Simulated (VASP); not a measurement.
Data:

```xyz
8
Lattice="3.4823 0.0000 0.0000 -1.7411 3.0157 0.0000 0.0000 0.0000 11.7479" Properties=species:S:1:pos:R:3 pbc="T T T"
Mn     0.0000     2.0105     1.4685
Mn     1.7411     1.0052     7.3424
Mn     1.7411     1.0052    10.2794
Mn     0.0000     2.0105     4.4055
As     0.0000     0.0000     0.0000
As     0.0000     0.0000     5.8739
As     0.0000     2.0105     8.8109
As     1.7411     1.0052     2.9370
```
Starting moments (μB, in the order of the record's atoms Mn Mn Mn Mn As As As As): 4.0 4.0 4.0 4.0 0.0 0.0 0.0 0.0.

The numbers are results of PBE GGA, VASP's PBE PAW potentials (set 64) (plane waves; VASP 6.6.1), not measurements. Run with 300 eV cut-off, 4×4×1 Γ-centred mesh, Gaussian smearing of 0.14 eV, potentials Mn_pv As.

At this cut-off the stress carries a Pulay error, which pulls relaxed volumes low. Energy and stress use the plane-wave basis of the starting cell. The moments were started parallel, and other spin orders were not tried in this run.

Question: The ions, cell shape and volume are relaxed. Predict the relaxed structure.

Answer: 
```xyz
8
Lattice="3.6095 0.0000 0.0000 -1.8047 3.1259 0.0000 0.0000 0.0000 11.7468" Properties=species:S:1:pos:R:3 pbc="T T T"
Mn     0.0000     2.0839     1.4404
Mn     1.8048     1.0420     7.3138
Mn     1.8048     1.0420    10.3064
Mn     0.0000     2.0839     4.4330
As    -1.8047     3.1259     0.0000
As    -1.8047     3.1259     5.8734
As     0.0000     2.0839     8.8101
As     1.8048     1.0420     2.9367
```
Space group P6_3/mmc (194), at a tolerance of 0.03 Å. The cell ends with 13.47 μB, on the sites 3.35 3.35 3.35 3.35 -0.07 -0.07 -0.10 -0.10 μB.

Question: How do energy and volume change from the first to the last step?

Answer: The energy (σ→0) changes by -24.7 meV/atom and the volume by +7.4 %, in 9 ionic steps.

```tsv
step	E(σ→0) (eV)	max force (eV/Å)	pressure (GPa)	volume (Å³)
1	-55.4950	0.040	5.17	123.37
2	-55.6515	0.101	-0.11	132.47
3	-55.6514	0.102	0.09	132.20
4	-55.6682	0.100	-0.23	132.80
5	-55.6816	0.091	-0.98	133.75
6	-55.6898	0.079	0.09	132.48
7	-55.6898	0.078	0.16	132.40
8	-55.6916	0.048	0.09	132.46
9	-55.6930	0.001	-0.02	132.54
```

The structure was generated: MnAs was put into an ordered model structure, which need not be its known phase. This run relaxes it. Symmetry was kept, so distortions that lower it aren't found. The k-mesh is coarse (spacing up to 0.53 per Å, 2π included), so the numbers may not be converged in it. The run is one of a series of settings (EDIFFG = -0.01, IBRION = 2, ISIF = 3, NSW = 50 against the base run), some of them coarse on purpose.
